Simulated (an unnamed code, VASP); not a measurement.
# Ta (generalised stacking fault on (110) of Ta): VASP beside the unnamed code

One calculation is typed for both programs; each brings its own data sets. How far apart do they land? The cell is taken from a series of runs on this material, whose earlier steps may have relaxed, scaled, displaced or heated it; both programs get it as it stands.

Calculated with the unnamed code; plane waves, with VASP 6.6.1 beside it; PBE.

## Step 1: The structure

The cell holds 12 atoms: 12 Ta. Its edges and angles: a = 2.875 Å, b = 2.875 Å, c = 28.294 Å, α = 91.8°, β = 84.7°, γ = 109.5°. It derives from Ta. 48 atoms of Ta, stacked on (1 1 0); one fault a cell: the periodic image above is shifted rigidly by 2.636 A along the in-plane vector of length 2.875 A (1/2<111>); atoms relaxed along the normal alone with the MACE-MP-0b2 potential. Lattice constants are starting values near those of PBE. Folded to one surface cell (a quarter of the atoms). The structure's axis is c.

## Step 2: unnamed code: single point, PBE

The unnamed code runs on its default PAW (the set named soft_2) files.

A single point takes one fixed geometry, so differences don't come from the geometry; what else differs is listed under the comparison.

input.yaml reads:

```yaml
crystal:
  lattice:
    - [2.8752, 0.0, 0.0]
    - [-0.9584, 2.71077, 0.0]
    - [2.6356, 0.0, 28.17113]
  atoms:
    - { symbol: Ta, position: [0.83704, 0.0, 0.17778] }
    - { symbol: Ta, position: [0.26083, 0.5, 0.26092] }
    - { symbol: Ta, position: [0.68449, 0.0, 0.34419] }
    - { symbol: Ta, position: [0.1081, 0.5, 0.42753] }
    - { symbol: Ta, position: [0.53172, 0.0, 0.51085] }
    - { symbol: Ta, position: [0.95535, 0.5, 0.59416] }
    - { symbol: Ta, position: [0.37898, 0.0, 0.67748] }
    - { symbol: Ta, position: [0.80261, 0.5, 0.76079] }
    - { symbol: Ta, position: [0.22623, 0.0, 0.84411] }
    - { symbol: Ta, position: [0.64984, 0.5, 0.92745] }
    - { symbol: Ta, position: [0.0735, 0.0, 0.01072] }
    - { symbol: Ta, position: [0.49729, 0.5, 0.09386] }
kpoints:
  mp_grid: { grid: [14, 14, 1] }
hamiltonian:
  xc: pbe
scf:
  occupations: { method: fermi_dirac, width: 0.1 }
output:
  forces: true
```

Command:

```sh
$ dft run input.yaml --threads 6 --pin off --max-ram 102400MiB --backend cuda --events-out ev --progress --plain --runs-dir out
```

Numbers of over 12 decimals in the logs are rounded to 6 here.

What it wrote:

```text
Engine: dft, x86_64-unknown-linux-gnu
Pseudopotentials: kind: paw
Pseudopotential: Ta, paw, valence charge 13, recommended cutoff 420 eV (normal), Ta.paw
Functional definition: PBE
  parameter kappa = 0.804
  parameter beta = 0.066725
  exchange = pbe_x(kappa = kappa, mu = beta*pi^2/3)
  correlation = pbe_c(beta = beta)
device memory: the entry about to start is reckoned to put 19.1 GiB on a device that reports 53.8 GiB free
GPU FFT provider: cuFFT
GPU libraries: cuBLAS 13.8.2, cuFFT 12.4.0, cuSOLVER 12.3.4
Crystal: 12 atoms, lattice volume = 219.566 Å³
Basis set: ecut = 420 eV, 4301 PW (Γ), exchange–correlation on 40×40×384 points (8 copies of the dense FFT grid, shifted against one another)
Bands: 94, of which v1, the nominal top of the filled ones, is band 78 counted from 1 (77 counted from 0)
Symmetry: 2 space group operations
Space group: P-1 (ITA 2), of the structure as read, at distance tolerance 6.0e-5 Å
k-points: 100 of 196
Non-local potential: Ta, projectors of the file, l = 0: 3, l = 1: 2, l = 2: 2, l = 3: 1
PAW form: soft (Blöchl's): semilocal exchange-correlation on the pseudo side does not see the compensation charge
PAW one-centre angular grid: Ta, 590 points (default); XC on 64 Gauss nodes
Initial density: superposition of atomic densities (neutral atoms: chi_scale 0, normalization atom), corrected by the library's trained network
Initial wavefunctions: pseudopotential atomic-orbital guess
GPU buffer pool allocated for 76800 grid points (all kernels)
GPU transforms: local potential and band sums: pruned to the plane-wave sphere, on 20×20×192
Functional: x = pbe(κ = 0.804, μ = 0.219515), c = pbe(β = 0.066725)
SCF iter   1: F=—  HF=-119187.245141 eV  |F-HF|=—  |Δ(HF+E_count)|=         —  Δρ=2.12e-3  dr2=4.84e-2  ethr=1.77e-3  ⟨swp⟩=5.4  Hψ=37350  notcnv=0
preconditioner: auto → Kerker (q_TF=auto, 2.577 Å⁻¹)  [metal: Δε(μ)=0.006 eV  Ē_g=4.193 eV  σ=0.100 eV  W_gap=0.01  n_scr=64 (ndim 8)  ℏωp=19.4 eV  f_vac=0.000  D(μ)=15.05/eV (n_scr^D=164)]
SCF iter   2: F=—  HF=-119187.245139 eV  |F-HF|=—  |Δ(HF+E_count)|=   1.84e-6  Δρ=1.23e-3  dr2=1.08e-2  ethr=3.10e-5  ⟨swp⟩=1.5  Hψ=11385  notcnv=0
SCF iter   3: F=—  HF=-119187.246789 eV  |F-HF|=—  |Δ(HF+E_count)|=   1.65e-3  Δρ=1.68e-4  dr2=9.12e-5  ethr=6.94e-6  ⟨swp⟩=1.0  Hψ=9400  notcnv=0
SCF iter   4: F=—  HF=-119187.246855 eV  |F-HF|=—  |Δ(HF+E_count)|=   6.54e-5  Δρ=1.97e-5  dr2=4.08e-7  ethr=5.85e-8  ⟨swp⟩=2.0  Hψ=11996  notcnv=0
iter 5 did not close the SCF: its close was put off for the readings that it lacked (scf_convergence_deferred on its scf_iter line)
SCF iter   5: F=-119187.246856 eV  HF=-119187.246856 eV  |F-HF|=2.18e-8  |Δ(HF+E_count)|=   1.81e-6  Δρ=6.03e-6  dr2=3.23e-8  ethr=2.62e-10  ⟨swp⟩=2.6  Hψ=16617  notcnv=0
SCF iter   6: F=-119187.246856 eV  HF=-119187.246856 eV  |F-HF|=4.07e-10  |Δ(HF+E_count)|=   3.33e-8  Δρ=7.89e-7  dr2=1.28e-9  ethr=2.07e-11  ⟨swp⟩=2.0  Hψ=30167  notcnv=0
SCF 1 converged in 6 iterations: F = -119187.246856 eV  dr2 = 1.28e-9
  greatest PAW one-centre occupation: 0.999 electrons in one spin orbital (limit 2), on the Ta atom at site 10 (counted from 0), in its partial waves of l = 0
SCF converged after 6 iterations
Free energy (F): -119187.246856 eV
Harris-Foulkes:  -119187.246856 eV  (|F-HF|=4.07e-10)
Internal energy: -119186.742732 eV  (E = F + TS)
E sigma→0 (E₀):  -119186.994794 eV
Entropy (-TS):   -0.504124 eV (-42.010 meV/atom)
Fermi energy:    18.330336 eV
--- Per-component energies (eV) ---
  E_band       = -1292.998410
  E_kinetic    = 4387.502058
  E_local      = -6679.067658  (includes V_loc(G=0)·N_el)
  E_nonlocal   = 176.689845
  E_hartree    = 2311.873951
  E_xc         = -2620.069562
  E_vxc        = -2446.651501  (∫ρ·V_xc dr)
  E_paw        = -100759.146937  (= ΣΔE_a)
  E_vpaw       = -1355.220293  (= ΣTr[D̂ρ^β])
  E_aug_tail   = 0.001623  (compensation charges beyond the density's cutoff)
  E_ewald      = -16004.526052
  E_smearing   = -0.504124  (= −TS)
  E_closure    = 0.000000  (closes the sum)
  Σ components = -119187.246856   (vs F -119187.246856, Δ=0.00e0)
--- Forces (eV/Å), atoms counted from 1 ---
  atom   1  Ta     0.35687716     0.14443110     0.00434184
  atom   2  Ta    -0.05227263    -0.05321290     0.00218505
  atom   3  Ta     0.00426360     0.01498623     0.00008038
  atom   4  Ta     0.00687401    -0.00385419     0.00077641
  atom   5  Ta     0.00006398    -0.00055884    -0.00113464
  atom   6  Ta     0.00001355     0.00100269     0.00065705
  atom   7  Ta    -0.00001355    -0.00100269    -0.00065705
  atom   8  Ta    -0.00006398     0.00055884     0.00113464
  atom   9  Ta    -0.00687401     0.00385419    -0.00077641
  atom  10  Ta    -0.00426360    -0.01498623    -0.00008038
  atom  11  Ta     0.05227263     0.05321290    -0.00218505
  atom  12  Ta    -0.35687716    -0.14443110    -0.00434184
  max |Σ_I F_I| component: 8.67e-19 eV/Å
```

Wall time 5 s (1 × NVIDIA H100 80GB HBM3 with 6 threads of AMD EPYC 7R13 (Zen 3), shared host); peak memory 1.1 GiB.

In the SCF lines HF is the Harris–Foulkes energy and dr2 the Hartree energy of the density residual, in eV; the loop may stop once dr2 is under the threshold and the program's other checks hold. Hψ counts applications of the Hamiltonian.

## Step 3: VASP: single point, PBE

The same cell, functional, mesh and smearing now go to VASP, with its own data sets.

Lines of VASP's logs that name or quote its potential files are left out.

INCAR reads:

```
SYSTEM = Ta
PREC = Accurate
ENCUT = 400
EDIFF = 1E-06
NELM = 120
ISMEAR = -1
SIGMA = 0.1
LREAL = .FALSE.
ALGO = Normal
GGA = PE
NBANDS = 81
LASPH = .TRUE.
LORBIT = 11
LWAVE = .FALSE.
LCHARG = .FALSE.
ISIF = 2
GGA_COMPAT = .FALSE.
KPAR = 2
```

POSCAR reads:

```
Ta
1.0
    2.8752000000      0.0000000000      0.0000000000
   -0.9584000000      2.7107700000      0.0000000000
    2.6356000000      0.0000000000     28.1711300000
Ta
12
Direct
    0.8370400000      0.0000000000      0.1777800000
    0.2608300000      0.5000000000      0.2609200000
    0.6844900000      0.0000000000      0.3441900000
    0.1081000000      0.5000000000      0.4275300000
    0.5317200000      0.0000000000      0.5108500000
    0.9553500000      0.5000000000      0.5941600000
    0.3789800000      0.0000000000      0.6774800000
    0.8026100000      0.5000000000      0.7607900000
    0.2262300000      0.0000000000      0.8441100000
    0.6498400000      0.5000000000      0.9274500000
    0.0735000000      0.0000000000      0.0107200000
    0.4972900000      0.5000000000      0.0938600000
```

KPOINTS reads:

```
Automatic mesh
0
Gamma
14 14 1
0 0 0
```

The projector-augmented-wave data sets are Ta_pv (PBE family, release 64).

Command:

```sh
$ mpirun -np 2 vasp_std
```

What it wrote:

```text
[banner, memory and clock lines left out]
running    2 mpi-ranks, on    1 nodes
 distrk:  each k-point on    1 cores,    2 groups
 distr:  one band on    1 cores,    1 groups

 POSCAR found type information on POSCAR Ta
 POSCAR found :  1 types and      12 ions
 LDA part: xc-table for (Slater+PW92), standard interpolation
 POSCAR, INCAR and KPOINTS ok, starting setup
 FFT: planning ... GRIDC
 FFT: planning ... GRID_SOFT
 FFT: planning ... GRID
 WAVECAR not read
 entering main loop
       N       E                     dE             d eps       ncg     rms          rms(c)
DAV:   1     0.127887063650E+04    0.12789E+04   -0.62453E+04 16240   0.141E+03
DAV:   2    -0.787186048482E+02   -0.13576E+04   -0.13190E+04 17509   0.466E+02
DAV:   3    -0.145575357480E+03   -0.66857E+02   -0.63167E+02 20182   0.901E+01
DAV:   4    -0.147573320934E+03   -0.19980E+01   -0.19536E+01 19176   0.137E+01
DAV:   5    -0.147646269022E+03   -0.72948E-01   -0.72661E-01 20728   0.213E+00    0.457E+01
DAV:   6    -0.143497978377E+03    0.41483E+01   -0.61530E+00 18901   0.114E+01    0.225E+01
DAV:   7    -0.358343319272E+03   -0.21485E+03   -0.11526E+03 24882   0.132E+02    0.521E+01
DAV:   8    -0.135609092086E+03    0.22273E+03   -0.63506E+02 22171   0.363E+01    0.164E+01
DAV:   9    -0.141455440283E+03   -0.58463E+01   -0.99859E+01 20755   0.179E+01    0.382E+00
DAV:  10    -0.141997887882E+03   -0.54245E+00   -0.12182E+01 20520   0.859E+00    0.156E+00
DAV:  11    -0.142107809634E+03   -0.10992E+00   -0.14447E+00 19743   0.492E+00    0.186E+00
DAV:  12    -0.141988464082E+03    0.11935E+00   -0.61477E-01 19976   0.309E+00    0.744E-01
DAV:  13    -0.141988314679E+03    0.14940E-03   -0.65954E-02 20128   0.115E+00    0.551E-01
DAV:  14    -0.141989013729E+03   -0.69905E-03   -0.40347E-02 19792   0.964E-01    0.297E-01
DAV:  15    -0.141986917620E+03    0.20961E-02   -0.11878E-02 19832   0.717E-01    0.165E-01
DAV:  16    -0.141986711793E+03    0.20583E-03   -0.63827E-03 20576   0.385E-01    0.119E-01
DAV:  17    -0.141986499806E+03    0.21199E-03   -0.82367E-04 20144   0.160E-01    0.952E-02
DAV:  18    -0.141986330270E+03    0.16954E-03   -0.42281E-04 20464   0.125E-01    0.536E-02
DAV:  19    -0.141986329960E+03    0.30981E-06   -0.73051E-05 19152   0.420E-02    0.503E-02
DAV:  20    -0.141986311218E+03    0.18743E-04   -0.19995E-05 17112   0.183E-02    0.419E-02
DAV:  21    -0.141986277596E+03    0.33622E-04   -0.87970E-05 19112   0.423E-02    0.232E-02
DAV:  22    -0.141986275827E+03    0.17684E-05   -0.82976E-06 15688   0.999E-03    0.183E-02
DAV:  23    -0.141986275241E+03    0.58577E-06   -0.19999E-06 11008   0.538E-03
   1 F= -.14198628E+03 E0= -.14173405E+03  d E =-.504452E+00
```

OUTCAR, selected parts (step 3):

```text
ion  position               nearest neighbor table
   1  0.837  0.000  0.178-  12 2.82   2 2.87   2 2.87  12 2.98  12 3.20   2 3.32   2 3.32  12 3.48

  LATTYP: Found a triclinic cell.
 ALAT       =     4.6951850819
 B/A-ratio  =     0.6123731189
 C/A-ratio  =     6.0002211646
 COS(alpha) =     0.0028349461
 COS(beta)  =     0.0069441792
 COS(gamma) =     0.8164967631

 Subroutine GETGRP returns: Found  2 space group operations
 (whereof  1 operations were pure point group operations)

The static configuration has the point symmetry C_1 .
 The point group associated with its full space group is S_2 .

 Found    100 irreducible k-points:

   k-points           NKPTS =    100   k-points in BZ     NKDIM =    100   number of bands    NBANDS=     81

   dimension x,y,z NGX =    20 NGY =   20 NGZ =  192
   dimension x,y,z NGXF=    40 NGYF=   40 NGZF=  384

   ENCUT  =  400.0 eV  29.40 Ry    5.42 a.u.   4.69  4.69 46.14*2*pi/ulx,y,z

   NELECT =     132.0000    total number of electrons

 k-points in reciprocal lattice and weights: Automatic mesh
   0.00000000  0.00000000  0.00000000       0.005
   0.07142857  0.00000000  0.00000000       0.010
   0.14285714  0.00000000  0.00000000       0.010
   0.21428571  0.00000000 -0.00000000       0.010
   0.28571429 -0.00000000  0.00000000       0.010
   0.35714286  0.00000000 -0.00000000       0.010
   0.42857143  0.00000000 -0.00000000       0.010
   0.50000000 -0.00000000 -0.00000000       0.005
   0.00000000  0.07142857  0.00000000       0.010
[...]
0.42857143  0.50000000 -0.00000000       0.010
   0.50000000  0.50000000 -0.00000000       0.005

 average (electrostatic) potential at core
       1 -36.6368       2 -36.6152       3 -36.6121       4 -36.6136       5 -36.6136
       6 -36.6143       7 -36.6143       8 -36.6136       9 -36.6136      10 -36.6121
      11 -36.6152      12 -36.6368

 E-fermi :   5.3792

 k-point     1 :       0.0000    0.0000    0.0000
  band No.  band energies     occupation
    ...
     57       5.2921      1.40996
     58       5.3369      1.20823
     59       5.3599      1.09642
     60       5.3885      0.95372
     61       5.4221      0.78882
     62       5.6977      0.07950
     63       5.7352      0.05529
     64       5.8555      0.01693
     65       5.9051      0.01034
     66       6.0021      0.00393
    ...

 k-point     2 :       0.0714    0.0000    0.0000
  band No.  band energies     occupation
    ...
     57       5.1365      1.83779
     58       5.1629      1.79380
     59       5.2118      1.68431
     60       5.3429      1.17954
     61       5.4363      0.72188
     62       5.5295      0.36392
     63       5.6129      0.17625
     64       5.8261      0.02265
     65       5.8335      0.02105
     66       5.8696      0.01472
    ...

 k-point     3 :       0.1429    0.0000    0.0000
  band No.  band energies     occupation
    ...
     60       5.1848      1.74959
     61       5.2139      1.67847
     62       5.2703      1.49652
     63       5.3473      1.15842
     64       5.4426      0.69335
     65       5.5114      0.42086
     66       5.5654      0.26892
     67       5.5812      0.23415
     68       5.7204      0.06387
     69       5.7509      0.04745
    ...

  Total       -0.0662705      0.2734293      0.5312082     -0.1246085     -0.0236667      0.5395662
  in kB       -0.4835771      1.9952190      3.8762371     -0.9092710     -0.1726967      3.9372259
  external PRESSURE =       1.7959596 kB  Pullay stress =       0.0000000 kB

  energy-cutoff  :      400.00
  volume of cell :      219.57
      direct lattice vectors                 reciprocal lattice vectors
     2.875200000  0.000000000  0.000000000     0.347801892  0.122966291 -0.032539222
    -0.958400000  2.710770000  0.000000000     0.000000000  0.368898874  0.000000000
     2.635600000  0.000000000 28.171130000     0.000000000  0.000000000  0.035497334

 POSITION                                       TOTAL-FORCE (eV/Angst)
 -----------------------------------------------------------------------------------
      2.87521      0.00000      5.00826         0.356452      0.144400      0.004281
      0.95842      1.35539      7.35041        -0.052294     -0.052938      0.002108
      2.87519      0.00000      9.69622         0.004183      0.014968     -0.000751
      0.95841      1.35539     12.04400         0.006846     -0.003928      0.000850
      2.87520      0.00000     14.39122         0.000079     -0.000579      0.000232
      3.83359      1.35539     16.73816        -0.000008      0.000991      0.001369
      2.87521      0.00000     19.08538         0.000008     -0.000991     -0.001369
      3.83360      1.35539     21.43231        -0.000079      0.000579     -0.000232
      2.87519      0.00000     23.77953        -0.006846      0.003928     -0.000850
      3.83361      1.35539     26.12731        -0.004183     -0.014968      0.000751
      0.23958      0.00000      0.30199         0.052294      0.052938     -0.002108
      1.19799      1.35539      2.64414        -0.356452     -0.144400     -0.004281
 -----------------------------------------------------------------------------------
    total drift:                               -0.000031     -0.000043      0.000176

  FREE ENERGIE OF THE ION-ELECTRON SYSTEM (eV)
  ---------------------------------------------------
  free  energy   TOTEN  =      -141.9862752414 eV

  energy  without entropy=     -141.4818234882  energy(sigma->0) =     -141.73404936

 total charge
# of ion       s       p       d       tot
------------------------------------------
    1        0.368   6.166   2.371   8.905
    2        0.368   6.167   2.373   8.908
    3        0.368   6.167   2.372   8.906
    4        0.368   6.166   2.371   8.905
    5        0.368   6.167   2.372   8.906
    6        0.368   6.167   2.372   8.906
    7        0.368   6.167   2.372   8.906
    8        0.368   6.167   2.372   8.906
    9        0.368   6.166   2.371   8.905
   10        0.368   6.167   2.372   8.906
   11        0.368   6.167   2.373   8.908
   12        0.368   6.166   2.371   8.905
--------------------------------------------------
tot          4.415  73.997  28.460 106.872

[... 3 further parts left out ...]
```

The run ends at a pressure of 0.18 GPa, with forces up to 0.38 eV/Å.

## Step 4: Comparison

Known differences besides the potentials themselves: the data sets hold 156 valence electrons in the unnamed code (on its default PAW (the set named soft_2) files) and 132 in VASP; the cutoff is 420 eV in the unnamed code and 400 eV in VASP. Total energies have different zeros and are not compared.

Forces on 9 of the 12 atoms, those with the largest forces and the largest differences (eV/Å; atoms numbered as in POSCAR):

| atom | unnamed code x, y, z | VASP x, y, z |
| --- | --- | --- |
| Ta1 | 0.357, 0.144, 0.004 | 0.356, 0.144, 0.004 |
| Ta2 | -0.052, -0.053, 0.002 | -0.052, -0.053, 0.002 |
| Ta3 | 0.004, 0.015, 0.000 | 0.004, 0.015, -0.001 |
| Ta5 | 0.000, -0.001, -0.001 | 0.000, -0.001, 0.000 |
| Ta8 | 0.000, 0.001, 0.001 | 0.000, 0.001, 0.000 |
| Ta9 | -0.007, 0.004, -0.001 | -0.007, 0.004, -0.001 |
| Ta10 | -0.004, -0.015, 0.000 | -0.004, -0.015, 0.001 |
| Ta11 | 0.052, 0.053, -0.002 | 0.052, 0.053, -0.002 |
| Ta12 | -0.357, -0.144, -0.004 | -0.356, -0.144, -0.004 |

The forces differ by 0.4 meV/Å r.m.s., which is 0.5 % of the r.m.s. force of 0.092 eV/Å (both taken over all components).

## Step 5: Results

| Item | Value |
| --- | --- |
| r.m.s. force difference (single point, PBE) | 0.43 meV/Å |

What this shows: The r.m.s. force difference is 0.43 meV/Å (single point, PBE), within the 12 meV/Å picked in this series as the mark of a large difference. The data sets hold unlike numbers of valence electrons (156 in the unnamed code and 132 in VASP), so part of the differences may come from the potentials. 1 further pair of this series is not shown here. How closely two codes agree says nothing of how well the functional describes the real material.

[Lines on the potential files, build, host, timing and source positions are cut from VASP's logs without a mark.]

[Logs are printed without paths, hosts, clocks, repeated set-up lines and the standing remarks that a program may print on its own settings, such as how far it seeks lower states.]

[Hosts, paths, dates, database ids (printed as entryN), source tags and the programs' standing remarks are cut or masked in the printed files.]

[VASP runs that did not converge can be left out without a line of their own.]
